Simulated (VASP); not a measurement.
Level of theory: PBE GGA + U (Dudarev), VASP's PBE PAW potentials (set 64) (plane waves; VASP).

The input files of a VASP run:

**KPOINTS**
```
Automatic mesh
0
Gamma
4 3 5
0 0 0
```

INCAR:
```
! general
SYSTEM    =  FeS2
PREC      =  Accurate
ENCUT     =  300
LREAL     =  .False.
LASPH     =  .True.

! electronic loop
EDIFF     =  1E-6
NELM      =  100
ALGO      =  Normal
LMAXMIX   =  4

! smearing
ISMEAR    =  0
SIGMA     =  0.01

! functional
GGA       =  PE

! DFT+U
LDAU      =  .True.
LDAUTYPE  =  2
LDAUL     =  2 -1
LDAUU     =  1.0 0
LDAUJ     =  0 0

! ions
ISIF      =  2

! output
LWAVE     =  .False.
LCHARG    =  .False.
```

**POSCAR**
```
FeS2
1
    4.5057240000     0.0000000000     0.0000000000
    0.0000000000     5.4942070000     0.0000000000
    0.0000000000     0.0000000000     3.4388360000
Fe S
2 4
Direct
  0.5000000000   0.5000000000   0.5000000000
  0.0000000000   0.0000000000   0.0000000000
  0.2995900000   0.8781800000   0.5000000000
  0.7004100000   0.1218200000   0.5000000000
  0.7995900000   0.6218200000   0.0000000000
  0.2004100000   0.3781800000   0.0000000000
```

POTCAR, in this order: Fe S (PBE.64 set). Program: vasp_std.

The run wrote:

File OUTCAR:
```
 ion  position               nearest neighbor table
   1  0.500  0.500  0.500-   3 2.27   4 2.27   5 2.29   6 2.29   5 2.29   6 2.29
   2  0.000  0.000  0.000-   5 2.27   6 2.27   3 2.29   4 2.29   3 2.29   4 2.29
   3  0.300  0.878  0.500-   4 2.25   1 2.27   2 2.29   2 2.29
   4  0.700  0.122  0.500-   3 2.25   1 2.27   2 2.29   2 2.29
   5  0.800  0.622  0.000-   6 2.25   2 2.27   1 2.29   1 2.29
   6  0.200  0.378  0.000-   5 2.25   2 2.27   1 2.29   1 2.29
  LATTYP: Found a simple orthorhombic cell.
 ALAT       =     3.4388360000
 B/A-ratio  =     1.3102468393
 C/A-ratio  =     1.5976938127
 Subroutine PRICEL returns:
 Original cell was already a primitive cell.
 Subroutine GETGRP returns: Found  8 space group operations
The static configuration has the point symmetry C_2h.
 The point group associated with its full space group is D_2h.
The dynamic configuration has the point symmetry C_2h.
 Subroutine INISYM returns: Found  8 space group operations
 Subroutine IBZKPT returns following result:
 Found     18 irreducible k-points:

 Following reciprocal coordinates:
            Coordinates               Weight
  0.000000  0.000000  0.000000      1.000000
  0.250000  0.000000  0.000000      2.000000
  0.500000  0.000000  0.000000      1.000000
  0.000000  0.333333  0.000000      2.000000
  0.250000  0.333333  0.000000      4.000000
  0.500000  0.333333  0.000000      2.000000
  0.000000  0.000000  0.200000      2.000000
  0.250000  0.000000  0.200000      4.000000
  0.500000  0.000000  0.200000      2.000000
  0.000000  0.333333  0.200000      4.000000
  0.250000  0.333333  0.200000      8.000000
  0.500000  0.333333  0.200000      4.000000
  0.000000  0.000000  0.400000      2.000000
  0.250000  0.000000  0.400000      4.000000
  0.500000  0.000000  0.400000      2.000000
  0.000000  0.333333  0.400000      4.000000
  0.250000  0.333333  0.400000      8.000000
...
```

OSZICAR:
```
       N       E                     dE             d eps       ncg     rms          rms(c)
DAV:   1     0.257907727369E+03    0.25791E+03   -0.12707E+04   864   0.109E+03
DAV:   2    -0.161098807329E+01   -0.25952E+03   -0.25527E+03   872   0.320E+02
DAV:   3    -0.353321590637E+02   -0.33721E+02   -0.33156E+02  1312   0.112E+02
DAV:   4    -0.367832468656E+02   -0.14511E+01   -0.14385E+01  1136   0.249E+01
DAV:   5    -0.368420721091E+02   -0.58825E-01   -0.58783E-01  1360   0.479E+00    0.260E+01
DAV:   6    -0.471903953235E+02   -0.10348E+02   -0.13487E+02  1312   0.131E+02    0.372E+01
DAV:   7    -0.334947657451E+02    0.13696E+02   -0.65495E+01  1344   0.131E+02    0.897E+00
DAV:   8    -0.341963312183E+02   -0.70157E+00   -0.78052E+00  1024   0.155E+01    0.532E+00
DAV:   9    -0.340654332823E+02    0.13090E+00   -0.61711E-01  1328   0.893E+00    0.176E+00
DAV:  10    -0.340651306677E+02    0.30261E-03   -0.19510E-01  1432   0.373E+00    0.629E-01
DAV:  11    -0.340653729911E+02   -0.24232E-03   -0.17488E-02  1312   0.136E+00    0.295E-01
DAV:  12    -0.340650349812E+02    0.33801E-03   -0.14948E-03  1184   0.242E-01    0.145E-01
DAV:  13    -0.340650183308E+02    0.16650E-04   -0.41748E-04  1312   0.129E-01    0.409E-02
DAV:  14    -0.340650219089E+02   -0.35781E-05   -0.23792E-05  1256   0.453E-02    0.224E-02
DAV:  15    -0.340650237940E+02   -0.18851E-05   -0.78071E-06  1168   0.281E-02    0.822E-03
DAV:  16    -0.340650238504E+02   -0.56437E-07   -0.69626E-07   696   0.796E-03
   1 F= -.34065024E+02 E0= -.34065024E+02  d E =-.155257E-12
```

File OUTCAR:
```
------------------------ aborting loop because EDIFF is reached ----------------------------------------
  FORCE on cell =-STRESS in cart. coord.  units (eV):
  Direction    XX          YY          ZZ          XY          YZ          ZX
  --------------------------------------------------------------------------------------
  Total       -3.1783947     -3.2881685     -3.0828765     -0.0000000      0.0000000      0.0000000
  in kB      -59.8187503    -61.8847418    -58.0210576     -0.0000000      0.0000000      0.0000000
  external PRESSURE =     -59.9081833 kB  Pullay stress =       0.0000000 kB
  volume of cell :       85.13
      direct lattice vectors                 reciprocal lattice vectors
     4.505724000  0.000000000  0.000000000     0.221939915  0.000000000  0.000000000
     0.000000000  5.494207000  0.000000000     0.000000000  0.182009888  0.000000000
     0.000000000  0.000000000  3.438836000     0.000000000  0.000000000  0.290796072
  FREE ENERGIE OF THE ION-ELECTRON SYSTEM (eV)
  ---------------------------------------------------
  free  energy   TOTEN  =       -34.0650238504 eV

  energy  without entropy=      -34.0650238504  energy(sigma->0) =      -34.06502385
```
(Selected blocks of OUTCAR.)

At this cut-off the stress carries a Pulay error, which pulls relaxed volumes low.

The structure comes from a computed database's FeS2 entry; how it stands against other phases isn't given here. The cell was not relaxed at this level. The run is one of a series of settings (LDAU = .TRUE., LDAUJ = 0 0, LDAUL = 2 -1, LDAUTYPE = 2, LDAUU = 1.0 0 against the base run), some of them coarse on purpose. The run is not spin-polarised, so no magnetic state was tried.
